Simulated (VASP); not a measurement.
Calculation: rev-vdW-DF2, VASP's PBE PAW potentials (set 64) (plane waves; VASP).

The input files of a VASP run:

### KPOINTS
```
Automatic
0
Gamma
  10 10 10
```

POSCAR:
```
HgSe
1
    0.0000000000     3.0780474649     3.0780474649
    3.0780474649     0.0000000000     3.0780474649
    3.0780474649     3.0780474649     0.0000000000
Hg Se
1 1
Direct
  0.0000000000   0.0000000000   0.0000000000
  0.2500000000   0.2500000000   0.2500000000
```

**INCAR**
```
SIGMA = 0.1
ALGO = Normal   ! blocked Davidson
LREAL = .False.   ! projection in real space or not
ISMEAR = 1   ! Methfessel-Paxton
LASPH = .True.   ! aspherical one-centre terms
LCHARG = .False.
PARAM1 = 0.1234568
ZAB_VDW = -1.8867
PREC = Accurate
ENCUT = 520   ! plane-wave cut-off (eV)
SYSTEM = HgSe
LWAVE = .False.
NELM = 100
EDIFF = 1E-7   ! SCF stop (eV)
PARAM2 = 0.7114
LMAXMIX = 6   ! l cut-off of mixed one-centre charges
ISIF = 2   ! forces and stress, cell fixed
LUSE_VDW = .True.
GGA = MK
AGGAC = 0.0
```

POTCAR, in this order: Hg Se (PBE.64 set). Program: vasp_std.

The run wrote:

File OSZICAR:
```
       N       E                     dE             d eps       ncg     rms          rms(c)
DAV:   1     0.119373797394E+03    0.11937E+03   -0.86709E+03  1230   0.123E+03
DAV:   2     0.459506833015E+01   -0.11478E+03   -0.10858E+03  1342   0.279E+02
DAV:   3    -0.493867658575E+00   -0.50889E+01   -0.50568E+01  1512   0.606E+01
DAV:   4    -0.522281653333E+00   -0.28414E-01   -0.28409E-01  1292   0.464E+00
DAV:   5    -0.522435295694E+00   -0.15364E-03   -0.15364E-03  1477   0.328E-01    0.748E+00
DAV:   6    -0.221980758278E+00    0.30045E+00   -0.64081E-01  1766   0.123E+01    0.584E+00
DAV:   7    -0.212678726793E+00    0.93020E-02   -0.12635E-01  1292   0.296E+00    0.267E+00
DAV:   8    -0.211364160292E+00    0.13146E-02   -0.15268E-02  1292   0.180E+00    0.203E-01
DAV:   9    -0.211130002513E+00    0.23416E-03   -0.22020E-03  1407   0.747E-01    0.784E-02
DAV:  10    -0.211113958203E+00    0.16044E-04   -0.19245E-04  1302   0.208E-01    0.303E-02
DAV:  11    -0.211121847911E+00   -0.78897E-05   -0.34548E-05  1332   0.702E-02    0.933E-03
DAV:  12    -0.211120554768E+00    0.12931E-05   -0.79425E-06  1361   0.421E-02    0.376E-03
DAV:  13    -0.211120514783E+00    0.39984E-07   -0.63959E-07  1277   0.683E-03
   1 F= -.21112051E+00 E0= -.21118786E+00  d E =0.202044E-03
```

### OUTCAR
```
------------------------ aborting loop because EDIFF is reached ----------------------------------------
  FORCE on cell =-STRESS in cart. coord.  units (eV):
  Direction    XX          YY          ZZ          XY          YZ          ZX
  --------------------------------------------------------------------------------------
  Total        0.5507890      0.5507890      0.5507890      0.0000000      0.0000000      0.0000000
  in kB       15.1300329     15.1300329     15.1300329      0.0000000      0.0000000      0.0000000
  external PRESSURE =      15.1300329 kB  Pullay stress =       0.0000000 kB
  volume of cell :       58.33
      direct lattice vectors                 reciprocal lattice vectors
     0.000000000  3.078047465  3.078047465    -0.162440640  0.162440640  0.162440640
     3.078047465  0.000000000  3.078047465     0.162440640 -0.162440640  0.162440640
     3.078047465  3.078047465  0.000000000     0.162440640  0.162440640 -0.162440640
  FREE ENERGIE OF THE ION-ELECTRON SYSTEM (eV)
  ---------------------------------------------------
  free  energy   TOTEN  =        -0.2111205148 eV

  energy  without entropy=       -0.2113225586  energy(sigma->0) =       -0.21118786
```
(Selected blocks of OUTCAR.)

File OUTCAR:
```
 val. band max:        1.1913451390   @ k =   0.1000   0.0000   0.0000

 cond. band min:       1.2886689636   @ k =   0.0000   0.0000   0.0000


 Fermi energy:         1.2829517142

 k-point     1 :       0.0000    0.0000    0.0000
  band No.  band energies     occupation
      1     -11.9526      2.00000
      2      -5.6702      2.00000
      3      -5.6702      2.00000
      4      -5.6702      2.00000
      5      -4.9930      2.00000
      6      -4.9930      2.00000
      7       0.1752      2.00000
      8       1.2887      0.90341
      9       1.2887      0.90341
     10       1.2887      0.90341
     11       6.7810      0.00000
     12       6.7810      0.00000
     13       6.7810      0.00000

 k-point     2 :       0.1000    0.0000    0.0000
  band No.  band energies     occupation
      1     -11.9126      2.00000
      2      -5.6536      2.00000
      3      -5.6516      2.00000
      4      -5.6516      2.00000
      5      -4.9946      2.00000
      6      -4.9946      2.00000
      7      -0.3941      2.00000
      8       1.1913      2.02816
      9       1.1913      2.02816
     10       1.6897     -0.00000
     11       6.4806      0.00000
     12       6.9184      0.00000
     13       6.9184      0.00000

 k-point     3 :       0.2000    0.0000    0.0000
  band No.  band energies     occupation
      1     -11.8058      2.00000
      2      -5.6055      2.00000
      3      -5.6055      2.00000
      4      -5.5807      2.00000
      5      -4.9944      2.00000
      6      -4.9944      2.00000
      7      -1.3946      2.00000
      8       0.9507      2.00003
      9       0.9507      2.00003
     10       2.1395     -0.00000
     11       6.3563      0.00000
     12       7.2175      0.00000
     13       7.2175      0.00000

 k-point     4 :       0.3000    0.0000    0.0000
  band No.  band energies     occupation
      1     -11.6695      2.00000
      2      -5.5554      2.00000
      3      -5.5554      2.00000
...
```

Unless said otherwise, spin-orbit coupling is left out, though it shifts the bands of the heavy elements here.

The compound is HgSe in the zinc blende structure. This cell is one point of a volume scan, at 0.97 of the reference volume.
